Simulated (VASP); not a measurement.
# AsN: band edges, masses and strain, part 2 of 2

The runs below take AsN at its given cell and follow the band edges through several levels. The cell is generated by rule, not measured, and may not be a known phase.

VASP 6.6.1, plane waves and PAW; the level of theory is named at each step.

So far. Step 3 (Bands on a dense mesh): At 37.6 GPa the cell is away from the equilibrium volume of this level: left free, it would expand.

The structure was built from a prototype and need not be the compound's stable phase.

**4. Bands with spin-orbit coupling**

This step: PBE, spin-orbit coupling; plane waves and PAW (As, N); invented cell (VASP 6.6.1).

Spin-orbit coupling can split and shift the band edges, more so for heavy elements, so the bands are solved again with spinors.

INCAR

```
SYSTEM = AsN
PREC = Accurate
ENCUT = 520
EDIFF = 1E-06
NELM = 100
ISMEAR = 0
SIGMA = 0.02
LREAL = .FALSE.
ALGO = Normal
GGA = PE
LNONCOLLINEAR = .TRUE.
MAGMOM = 0 0 0 0 0 0
NBANDS = 22
GGA_COMPAT = .FALSE.
LASPH = .TRUE.
LSORBIT = .TRUE.
LORBIT = 11
LWAVE = .FALSE.
LCHARG = .FALSE.
KPAR = 4
ISIF = 2
```

POSCAR

```
AsN
1.0
    2.6794800000      0.0000000000      0.0000000000
    0.0000000000      2.6794800000      0.0000000000
    0.0000000000      0.0000000000      2.6794800000
As N
1 1
Direct
    0.0000000000      0.0000000000      0.0000000000
    0.5000000000      0.5000000000      0.5000000000
```

KPOINTS

```
Automatic mesh
0
Gamma
10 10 10
0 0 0
```

KPOINTS_OPT

```
Line mode
16
Line-mode
Reciprocal
  0.00000000   0.00000000   0.00000000 GAMMA
  0.00000000   0.50000000   0.00000000 X

  0.00000000   0.50000000   0.00000000 X
  0.50000000   0.50000000   0.00000000 M

  0.50000000   0.50000000   0.00000000 M
  0.00000000   0.00000000   0.00000000 GAMMA

  0.00000000   0.00000000   0.00000000 GAMMA
  0.50000000   0.50000000   0.50000000 R

  0.50000000   0.50000000   0.50000000 R
  0.00000000   0.50000000   0.00000000 X

  0.50000000   0.50000000   0.00000000 M
  0.50000000   0.50000000   0.50000000 R
```

PAW data sets: As and N (PBE family, release 64).

On the command line:

```sh
$ mpirun -np 4 vasp_ncl
```

What it wrote:

```text
[... set-up lines as in an earlier step ...]
 entering main loop
       N       E                     dE             d eps       ncg     rms          rms(c)
DAV:   1     0.303956603779E+02    0.30396E+02   -0.49368E+03  2464   0.854E+02
DAV:   2    -0.902592035373E+01   -0.39422E+02   -0.37296E+02  3322   0.184E+02
DAV:   3    -0.105853571903E+02   -0.15594E+01   -0.15378E+01  2920   0.322E+01
DAV:   4    -0.105894604973E+02   -0.41033E-02   -0.41020E-02  2782   0.179E+00
DAV:   5    -0.105894660094E+02   -0.55122E-05   -0.55113E-05  2860   0.663E-02    0.788E+00
DAV:   6    -0.944352668669E+01    0.11459E+01   -0.39921E+00  2656   0.175E+01    0.348E+00
DAV:   7    -0.935200695688E+01    0.91520E-01   -0.42889E-01  2618   0.631E+00    0.228E+00
DAV:   8    -0.934787342755E+01    0.41335E-02   -0.55851E-02  2722   0.210E+00    0.796E-01
DAV:   9    -0.934527806599E+01    0.25954E-02   -0.31094E-03  2758   0.483E-01    0.186E-01
DAV:  10    -0.934517747232E+01    0.10059E-03   -0.54104E-04  2790   0.197E-01    0.864E-02
DAV:  11    -0.934514654595E+01    0.30926E-04   -0.36663E-05  2756   0.602E-02    0.118E-02
DAV:  12    -0.934514651358E+01    0.32369E-07   -0.45086E-06  2784   0.165E-02
   1 F= -.93451465E+01 E0= -.93448459E+01  d E =-.601213E-03  mag=    -0.0000     0.0000    -0.0000
 Start KPOINTS_OPT (optional k-point list driver)
k-point batch [1-56\96]
       N       E                     dE             ncg
DAV:   1     0.396995482263E+04   -0.87220E+04     2464
DAV:   2     0.163590135245E+04   -0.23341E+04     3402
DAV:   3     0.154272739681E+04   -0.93174E+02     2850
DAV:   4     0.154247627852E+04   -0.25112E+00     2960
DAV:   5     0.154247583889E+04   -0.43964E-03     2878
DAV:   6     0.154247583706E+04   -0.18307E-05     2616
DAV:   7     0.154247583703E+04   -0.20687E-07     2338
k-point batch [57-96\96]
       N       E                     dE             ncg
DAV:   1     0.370297863636E+04   -0.17035E+05     1760
DAV:   2     0.230253929278E+04   -0.14004E+04     2350
DAV:   3     0.224652210371E+04   -0.56017E+02     2002
DAV:   4     0.224639837772E+04   -0.12373E+00     1852
DAV:   5     0.224639821497E+04   -0.16275E-03     1952
DAV:   6     0.224639821437E+04   -0.59482E-06     1396
```

Run time: 9.8 s. Hardware: 4 MPI ranks of Intel Xeon 6975P-C (Granite Rapids), shared host; peak memory 0.78 GiB; 37 s of CPU time.

Parts of OUTCAR (step 4):

```text
The static configuration has the point symmetry O_h .

 Found     56 irreducible k-points:

   k-points           NKPTS =     56   k-points in BZ     NKDIM =     56   number of bands    NBANDS=     22

   NELECT =      10.0000    total number of electrons

 E-fermi :  10.4322

 k-point     1 :       0.0000    0.0000    0.0000
  band No.  band energies     occupation
    ...
      6       6.9581      1.00000
      7       7.0811      1.00000
      8       7.0811      1.00000
      9       7.0811      1.00000
     10       7.0811      1.00000
     11      16.5132      0.00000
     12      16.5132      0.00000
     13      16.5132      0.00000
     14      16.5132      0.00000
     15      18.4689      0.00000
    ...

 k-point     2 :       0.1000    0.0000    0.0000
  band No.  band energies     occupation
    ...
      6       7.1234      1.00000
      7       7.2264      1.00000
      8       7.2264      1.00000
      9       7.2700      1.00000
     10       7.2700      1.00000
     11      16.3244      0.00000
     12      16.3244      0.00000
     13      16.6993      0.00000
     14      16.6993      0.00000
     15      18.3289      0.00000
    ...

  Total        4.5599231      4.5599231      4.5599231      0.0000000      0.0000000     -0.0000000
  in kB      379.7664065    379.7664065    379.7664065      0.0000000      0.0000000     -0.0000000
  external PRESSURE =     379.7664065 kB  Pullay stress =       0.0000000 kB

  FREE ENERGIE OF THE ION-ELECTRON SYSTEM (eV)
  ---------------------------------------------------
  free  energy   TOTEN  =        -9.3451465136 eV

  energy  without entropy=       -9.3445453008  energy(sigma->0) =       -9.34484591

 Spin-Orbit-Coupling matrix elements
 Ion:    1  E_soc:     -0.0201565
 Ion:    2  E_soc:     -0.0001057

 total charge
# of ion       s       p       d       tot
------------------------------------------
    1        1.387   1.115   0.146   2.648
    2        1.333   2.266   0.000   3.599
--------------------------------------------------
tot          2.720   3.381   0.146   6.247

 magnetization (x)
# of ion       s       p       d       tot
------------------------------------------
    1        0.000  -0.000   0.000  -0.000
    2        0.000   0.000   0.000   0.000
--------------------------------------------------
tot          0.000  -0.000   0.000  -0.000

 magnetization (y)
# of ion       s       p       d       tot
------------------------------------------
    1        0.000   0.000   0.000   0.000
    2       -0.000  -0.000   0.000  -0.000
--------------------------------------------------
tot         -0.000  -0.000   0.000  -0.000

 magnetization (z)
# of ion       s       p       d       tot
------------------------------------------
    1        0.000   0.000   0.000   0.000
    2        0.000  -0.000   0.000   0.000
--------------------------------------------------
tot          0.000   0.000   0.000   0.000

[... 8 parts as in an earlier step ...]

[... 5 further parts left out ...]
```

LASPH is switched on together with spin-orbit coupling, so the change from the scalar run holds both.

This step gave:

| Property | Result |
| --- | --- |
| SCF cycles | 12 |
| bands | 22 |
| irreducible k-points | 56 |
| free energy (TOTEN) | -9.345 eV |
| energy at zero smearing | -9.345 eV |
| Fermi energy | 10.43 eV |
| pressure | 37.98 GPa |

The spin moment in the PAW sphere vanishes on all atoms.

On-site spin-orbit energy by atom:

| atom | on-site spin-orbit energy (eV) |
| --- | --- |
| As1 | -0.0202 |
| N2 | -0.0001 |

Electronic bands along the path, in eV, zero at the Fermi level; # counts the bands kept:

| point | #7 | #8 | #9 | #10 | #11 | #12 | #13 | #14 |
| --- | --- | --- | --- | --- | --- | --- | --- | --- |
| Γ | -3.35 | -3.35 | 6.08 | 6.08 | 6.08 | 6.08 | 8.04 | 8.04 |
| 0.47 of the way | -2.48 | -2.48 | 4.50 | 4.50 | 6.78 | 6.78 | 7.08 | 7.08 |
| X | -0.51 | -0.51 | 1.32 | 1.32 | 4.54 | 4.54 | 4.88 | 4.88 |
| 0.53 of the way | -0.90 | -0.90 | 3.16 | 3.16 | 4.54 | 4.54 | 5.94 | 5.94 |
| M | -0.55 | -0.55 | 4.79 | 4.79 | 4.95 | 4.95 | 7.45 | 7.45 |
| 0.53 of the way | 0.15 | 0.15 | 1.57 | 1.57 | 5.63 | 5.63 | 6.63 | 6.63 |
| Γ | -3.35 | -3.35 | 6.08 | 6.08 | 6.08 | 6.08 | 8.04 | 8.04 |
| 0.53 of the way | -1.20 | -1.20 | 2.11 | 2.11 | 2.28 | 2.28 | 5.13 | 5.13 |
| R | -5.19 | -5.19 | -3.96 | -3.96 | -3.63 | -3.63 | -3.63 | -3.63 |
| 0.53 of the way | -3.13 | -3.13 | -0.71 | -0.71 | 3.11 | 3.11 | 6.13 | 6.13 |
| X | -0.51 | -0.51 | 1.32 | 1.32 | 4.54 | 4.54 | 4.88 | 4.88 |
| jump to M | -0.55 | -0.55 | 4.79 | 4.79 | 4.95 | 4.95 | 7.45 | 7.45 |
| 0.47 of the way | -2.82 | -2.82 | 1.26 | 1.26 | 1.43 | 1.43 | 2.04 | 2.04 |
| R | -5.19 | -5.19 | -3.96 | -3.96 | -3.63 | -3.63 | -3.63 | -3.63 |

Of the projections kept (As, N), the largest for each band there; the rest of the weight can lie on other orbitals:

```csv
point,#7,#8,#9,#10,#11,#12,#13,#14
Γ,N 0.73,N 0.73,As 1.00,As 1.00,As 1.00,As 1.00,As 0.64,As 0.64
X,As 0.60,As 0.60,N 0.69,N 0.69,As 1.00,As 1.00,As 1.00,As 1.00
M,N 1.00,N 1.00,N 0.59,N 0.59,N 0.60,N 0.60,As 1.00,As 1.00
Γ,N 0.74,N 0.74,As 1.00,As 1.00,As 1.00,As 1.00,As 0.64,As 0.64
R,N 0.88,N 0.88,As 1.00,As 1.00,As 1.00,As 1.00,As 1.00,As 1.00
X,As 0.60,As 0.60,N 0.69,N 0.69,As 1.00,As 1.00,As 1.00,As 1.00
```

**5. Orbitals for bands with HSE06**

This step: PBE; plane waves and PAW (As, N); invented cell (VASP 6.6.1).

The hybrid starts from PBE orbitals, which saves many expensive cycles.

INCAR

```
SYSTEM = AsN
PREC = Accurate
ENCUT = 520
EDIFF = 1E-05
NELM = 100
ISMEAR = 0
SIGMA = 0.02
LREAL = .FALSE.
ALGO = Normal
GGA = PE
NBANDS = 11
LORBIT = 11
LWAVE = .TRUE.
LCHARG = .FALSE.
KPAR = 4
```

POSCAR is that of step 4.

KPOINTS

```
Automatic mesh
0
Gamma
6 6 6
0 0 0
```

On the command line:

```sh
$ mpirun -np 4 vasp_std
```

What it wrote:

```text
[... set-up lines as in an earlier step ...]
 entering main loop
       N       E                     dE             d eps       ncg     rms          rms(c)
DAV:   1     0.220540800760E+02    0.22054E+02   -0.54277E+03   440   0.848E+02
DAV:   2    -0.950879889813E+01   -0.31563E+02   -0.30189E+02   590   0.159E+02
DAV:   3    -0.105707283926E+02   -0.10619E+01   -0.10411E+01   515   0.246E+01
DAV:   4    -0.105727192368E+02   -0.19908E-02   -0.19908E-02   481   0.122E+00
DAV:   5    -0.105727215197E+02   -0.22830E-05   -0.22823E-05   490   0.409E-02    0.809E+00
DAV:   6    -0.939716383783E+01    0.11756E+01   -0.12000E+01   446   0.177E+01    0.363E+00
DAV:   7    -0.930163674781E+01    0.95527E-01   -0.69090E-01   452   0.546E+00    0.239E+00
DAV:   8    -0.930793521893E+01   -0.62985E-02   -0.15527E-01   473   0.277E+00    0.126E+00
DAV:   9    -0.929480967685E+01    0.13126E-01   -0.54069E-02   467   0.141E+00    0.187E-01
DAV:  10    -0.929487668995E+01   -0.67013E-04   -0.11658E-03   473   0.295E-01    0.112E-01
DAV:  11    -0.929479402588E+01    0.82664E-04   -0.48525E-04   485   0.131E-01    0.870E-03
DAV:  12    -0.929479416702E+01   -0.14114E-06   -0.11386E-05   280   0.326E-02
   1 F= -.92947942E+01 E0= -.92946542E+01  d E =-.279938E-03
 writing wavefunctions
```

Elapsed: 1.4 s, on 4 MPI ranks; peak memory 0.47 GiB.

Parts of OUTCAR (step 5):

```text
   k-points           NKPTS =     20   k-points in BZ     NKDIM =     20   number of bands    NBANDS=     11

   NELECT =      10.0000    total number of electrons

 E-fermi :  10.2298

 k-point     1 :       0.0000    0.0000    0.0000
  band No.  band energies     occupation
      1     -10.0702      2.00000
      2       3.9855      2.00000
      3       7.0631      2.00000
      4       7.0631      2.00000
      5       7.0631      2.00000
      6      16.5133      0.00000
      7      16.5133      0.00000
      8      18.8060      0.00000
      9      18.8060      0.00000
     10      18.8060      0.00000
    ...

  Total        4.8157334      4.8157334      4.8157334     -0.0000000     -0.0000000      0.0000000
  in kB      401.0711808    401.0711808    401.0711808     -0.0000000     -0.0000000      0.0000000
  external PRESSURE =     401.0711808 kB  Pullay stress =       0.0000000 kB

  FREE ENERGIE OF THE ION-ELECTRON SYSTEM (eV)
  ---------------------------------------------------
  free  energy   TOTEN  =        -9.2947941670 eV

  energy  without entropy=       -9.2945142293  energy(sigma->0) =       -9.29465420

[... 7 parts as in an earlier step ...]

[... 10 further parts left out ...]
```

The k-mesh is coarse for a metal.

This step gave:

| Quantity | Value |
| --- | --- |
| bands | 11 |
| irreducible k-points | 20 |
| free energy (TOTEN) | -9.295 eV |
| energy at zero smearing | -9.295 eV |
| Fermi energy | 10.23 eV |
| pressure | 40.11 GPa |

The run ends at a pressure of 40.11 GPa.

**6. Bands with HSE06**

This step: HSE06; plane waves and PAW (As, N); invented cell (VASP 6.6.1).

A quarter of screened exact exchange corrects much of the semilocal gap error; its cost forces a coarser mesh.

INCAR

```
SYSTEM = AsN
PREC = Accurate
ENCUT = 520
EDIFF = 1E-06
NELM = 100
ISMEAR = 0
SIGMA = 0.02
LREAL = .FALSE.
ALGO = Normal
LHFCALC = .TRUE.
AEXX = 0.25
GGA = PE
HFSCREEN = 0.2
LASPH = .TRUE.
NBANDS = 11
PRECFOCK = Fast
LORBIT = 11
LWAVE = .FALSE.
LCHARG = .FALSE.
KPAR = 4
ISIF = 2
```

POSCAR is that of step 5.

KPOINTS is that of step 5.

KPOINTS_OPT: that of step 4 with these lines changed.

```diff
@@ -1,3 +1,3 @@
 Line mode
-16
+8
 Line-mode
```

The WAVECAR or CHGCAR of an earlier step is read.

On the command line:

```sh
$ mpirun -np 4 vasp_std
```

What it wrote:

```text
[banner, memory and clock lines left out]
running    4 mpi-ranks, on    1 nodes
 distrk:  each k-point on    1 cores,    4 groups
 distr:  one band on    1 cores,    1 groups

 POSCAR found type information on POSCAR AsN
 POSCAR found :  2 types and       2 ions
 LDA part: xc-table for (Slater+PW92), standard interpolation
 found WAVECAR, reading the header
 POSCAR, INCAR and KPOINTS ok, starting setup
 FFT: planning ... GRIDC
 FFT: planning ... GRID_SOFT
 FFT: planning ... GRID
 reading WAVECAR
 the WAVECAR file was read successfully
 initial charge from wavefunction
 entering main loop
       N       E                     dE             d eps       ncg     rms          rms(c)
DAV:   1    -0.117044640389E+02   -0.11704E+02   -0.55764E-01   443   0.585E+00    0.105E+00
DAV:   2    -0.117036986019E+02    0.76544E-03   -0.44481E-03   452   0.703E-01    0.707E-01
DAV:   3    -0.117013761689E+02    0.23224E-02   -0.14746E-03   449   0.236E-01    0.401E-01
DAV:   4    -0.117007253028E+02    0.65087E-03   -0.60880E-04   452   0.163E-01    0.217E-01
DAV:   5    -0.117005518512E+02    0.17345E-03   -0.16780E-04   479   0.924E-02    0.119E-01
DAV:   6    -0.117005053996E+02    0.46452E-04   -0.46089E-05   470   0.471E-02    0.651E-02
DAV:   7    -0.117004940144E+02    0.11385E-04   -0.12560E-05   482   0.235E-02    0.363E-02
DAV:   8    -0.117004918709E+02    0.21435E-05   -0.34043E-06   467   0.122E-02    0.204E-02
DAV:   9    -0.117004914893E+02    0.38167E-06   -0.86220E-07   241   0.644E-03
   1 F= -.11700491E+02 E0= -.11700352E+02  d E =-.279938E-03
 Start KPOINTS_OPT (optional k-point list driver)
k-point batch [1-20\48]
       N       E                     dE             ncg
DAV:   1     0.105285577523E+04   -0.56727E+04      440
DAV:   2     0.342392361168E+03   -0.71046E+03      557
DAV:   3     0.301928171279E+03   -0.40464E+02      493
DAV:   4     0.301540587069E+03   -0.38758E+00      539
DAV:   5     0.301539264090E+03   -0.13230E-02      518
DAV:   6     0.301539260369E+03   -0.37213E-05      506
DAV:   7     0.301539260359E+03   -0.99346E-08      386
[...]
k-point batch [41-48\48]
       N       E                     dE             ncg
DAV:   1     0.613269338746E+04   -0.39761E+04      176
DAV:   2     0.590607238690E+04   -0.22662E+03      217
DAV:   3     0.589278578374E+04   -0.13287E+02      200
DAV:   4     0.589263012160E+04   -0.15566E+00      194
DAV:   5     0.589262955378E+04   -0.56782E-03      194
DAV:   6     0.589262955204E+04   -0.17370E-05      151
DAV:   7     0.589262955204E+04   -0.77825E-08      143
```

Elapsed: 62 s, on 4 MPI ranks; peak memory 0.96 GiB; 4.1 min of CPU time.

OUTCAR, selected parts (step 6):

```text
   k-points           NKPTS =     20   k-points in BZ     NKDIM =    216   number of bands    NBANDS=     11

   NELECT =      10.0000    total number of electrons

  exchange ACFDT corr.  =         0.00000000  see jH, gK, PRB 81, 115126

 E-fermi :  10.0745

 k-point     1 :       0.0000    0.0000    0.0000
  band No.  band energies     occupation
      1     -12.5958      2.00000
      2       2.9612      2.00000
      3       6.2299      2.00000
      4       6.2299      2.00000
      5       6.2299      2.00000
      6      16.9169      0.00000
      7      16.9169      0.00000
      8      19.8628      0.00000
      9      19.8628      0.00000
     10      19.8628      0.00000
    ...

  Total        3.7066951      3.7066951      3.7066951      0.0000000     -0.0000000      0.0000000
  in kB      308.7065815    308.7065815    308.7065815      0.0000000     -0.0000000      0.0000000
  external PRESSURE =     308.7065815 kB  Pullay stress =       0.0000000 kB

 POSITION                                       TOTAL-FORCE (eV/Angst)
 -----------------------------------------------------------------------------------
      0.00000      0.00000      0.00000         0.000000      0.000000      0.000000
      1.33974      1.33974      1.33974         0.000000      0.000000      0.000000
 -----------------------------------------------------------------------------------
    total drift:                               -0.000001     -0.000001     -0.000001

  FREE ENERGIE OF THE ION-ELECTRON SYSTEM (eV)
  ---------------------------------------------------
  free  energy   TOTEN  =       -11.7004914893 eV

  energy  without entropy=      -11.7002115515  energy(sigma->0) =      -11.70035152

[... 7 parts as in an earlier step ...]

[... 9 further parts left out ...]
```

The PAW data sets were made with PBE, which is usual practice but a small mismatch for other functionals.

Numbers from this step:

* SCF cycles: 9
* free energy (TOTEN): -11.70 eV
* energy at zero smearing: -11.70 eV
* Fermi energy: 10.07 eV
* pressure: 30.87 GPa

Electronic bands along the path, in eV, zero at the Fermi level; # counts the bands kept:

```
          point      #1      #2      #3     #4     #5     #6     #7
              Γ   -7.11   -3.84   -3.84  -3.84   6.84   6.84   9.79
0.43 of the way  -10.66   -3.11   -3.11  -2.72   5.82   7.75   8.36
              X  -16.33   -1.47   -1.47  -0.16   1.90   5.55   5.55
0.57 of the way  -14.50   -7.61   -4.98  -0.99   4.31   5.66   7.06
              M  -11.04  -10.38  -10.38  -0.65   6.07   6.07   8.59
0.43 of the way  -12.04   -8.54   -1.72  -1.23   2.45   6.64   7.43
              Γ   -7.11   -3.84   -3.84  -3.84   6.84   6.84   9.79
0.57 of the way  -11.45   -6.83   -6.83  -1.82   2.17   2.17   6.25
              R   -6.54   -5.78   -5.78  -5.78  -3.82  -3.82  -3.82
0.43 of the way  -12.68   -7.22   -4.45  -4.29  -1.56   2.88   5.39
              X  -16.33   -1.47   -1.47  -0.16   1.90   5.55   5.55
      jump to M  -11.04  -10.38  -10.38  -0.65   6.07   6.07   8.59
0.43 of the way  -10.03   -9.36   -9.36  -2.87   2.43   2.43   3.23
              R   -6.54   -5.78   -5.78  -5.78  -3.82  -3.82  -3.82
```

Of the projections kept (As, N), the largest for each band there; the rest of the weight can lie on other orbitals:

```
point       #1       #2       #3       #4       #5       #6       #7
    Γ   N 0.52   N 0.72   N 0.72   N 0.72  As 1.00  As 1.00  As 0.65
    X  As 0.85   N 0.94   N 0.94  As 0.61   N 0.67  As 1.00  As 1.00
    M  As 1.00  As 0.53  As 0.53   N 1.00   N 0.58   N 0.58  As 1.00
    Γ   N 0.52   N 0.72   N 0.72   N 0.72  As 1.00  As 1.00  As 0.65
    R  As 1.00   N 0.87   N 0.87   N 0.87  As 1.00  As 1.00  As 1.00
    X  As 0.85   N 0.94   N 0.94  As 0.61   N 0.67  As 1.00  As 1.00
```

The electronic bands as a text plot (rows in eV, shown from -8.0 to 8.0 only):

```
    7.7 |   **       *    *****                     ***   *
    7.0 |***        *        ********
    6.3 |  *  *    *  *******        **  **            **
    5.7 |   *  ********  *     *     **            *     ***
    5.0 |    *       *                 **
    4.3 |           *     **                        ** **  *
    3.7 |     *                            *          *
    3.0 |          *         **                    *        *
    2.3 |      *  *         *            **      **   *     *
    1.7 |       *                                      ***
    1.0 |        *                                     **    *
    0.3 |                    **      ****        ** **       *
   -0.3 |      ** *    **                  ***           *
   -1.0 |          ****  ****  *                      *   *   *
   -1.7 |     *****         *            **     *  *   *** *
   -2.3 |    **  *           **    **       **  *     *
   -3.0 |  **      *           ***               ** ** **   *  *
   -3.7 |***                    ***           ***   **       *  *
   -4.3 |         *             ** **      *       *
   -5.0 |           *     **                     **   *       *
   -5.7 |                      *     **     *****              **
   -6.3 |          *                   **   ****    **         **
   -7.0 |*           *       **   *      ***    *  *           *
   -7.7 | *         *    *                       **           *
         Γ      X      M          Γ            R        X|M     R
```

**7. Summary of results**

| Quantity | Value |
| --- | --- |
| gap, PBE | none |
| gap with spin-orbit coupling | none |
| gap, HSE06 without spin-orbit coupling | none |

What this shows: At this level the bands overlap or touch. Masses were not obtained, since there is no gap at this level. The strain response was not obtained, since there is no gap at this level.

[Lines on the potential files, build, host, timing and source positions are cut from VASP's logs without a mark.]

[Logs are printed without paths, hosts, clocks, repeated set-up lines and the standing remarks that a program may print on its own settings, such as how far it seeks lower states.]

[Hosts, paths, dates, database ids (printed as entryN), source tags and the programs' standing remarks are cut or masked in the printed files.]

[In band tables of VASP the shares of atoms and orbitals are scaled to a sum of 1 inside the atoms' spheres.]
